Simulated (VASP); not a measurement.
These are PBE GGA, VASP's PBE PAW potentials (set 64) (plane waves; VASP) values and carry that method's errors.

Input for VASP

**INCAR**
```
SYSTEM = MoTe2
PREC = Accurate
ENCUT = 500
EDIFF = 1E-6
NELM = 100
ALGO = Normal
LREAL = .FALSE.
LASPH = .TRUE.
ISMEAR = 0
SIGMA = 0.05
GGA = PE
LMAXMIX = 4
LWAVE = .FALSE.
LCHARG = .FALSE.
IBRION = 2
ISIF = 3
NSW = 40
EDIFFG = -0.02
PSTRESS = 50
```

File POSCAR:
```
MoTe2
1.0
  1.7374499160  -3.0093506504   0.0000000000
  1.7374499160   3.0093506504   0.0000000000
  0.0000000000   0.0000000000  13.5422833840
Te Mo
4 2
direct
  0.3333330000   0.6666670000   0.8847572065
  0.6666670000   0.3333330000   0.3847572065
  0.6666670000   0.3333330000   0.1152427935
  0.3333330000   0.6666670000   0.6152427935
  0.3333330000   0.6666670000   0.2500000000
  0.6666670000   0.3333330000   0.7500000000
```

File KPOINTS:
```
Regular mesh
0
Gamma
7 7 2
```

POTCAR, in this order: Te Mo_sv (PBE.64 set). Program: vasp_std.

Without a dispersion term in the relaxation, distances and binding between the weakly bound layers, chains or molecules are unreliable, and so is what depends on them.

Task: Estimate the energy per atom (σ→0).

Result: 
```
Item                           Result
---------------------  --------------
energy per atom (σ→0)  -5.968 eV/atom
```

### OSZICAR
```
...
DAV:   1    -0.358102245852E+02   -0.82770E-02   -0.41828E-02  1007   0.150E+00    0.353E-01
DAV:   2    -0.358093731532E+02    0.85143E-03   -0.18807E-02  1177   0.674E-01    0.229E-01
DAV:   3    -0.358086499239E+02    0.72323E-03   -0.54291E-03  1124   0.283E-01    0.123E-01
DAV:   4    -0.358086161176E+02    0.33806E-04   -0.28094E-04  1091   0.807E-02    0.429E-02
DAV:   5    -0.358085753825E+02    0.40735E-04   -0.16769E-04  1204   0.686E-02    0.191E-02
DAV:   6    -0.358085704825E+02    0.48999E-05   -0.12430E-05  1110   0.171E-02    0.671E-03
DAV:   7    -0.358085695977E+02    0.88489E-06   -0.57000E-07   601   0.491E-03
   3 F= -.31393978E+02 E0= -.31393978E+02  d E =-.201436E-03
```

The compound is MoTe2 in the 2H layered structure. This run relaxes it under an external pressure of 5 GPa. F and E0 in the last line of OSZICAR therefore include the pressure–volume term (they are enthalpies), while the energy per atom in the table leaves it out. Symmetry was kept, so distortions that lower it aren't found.
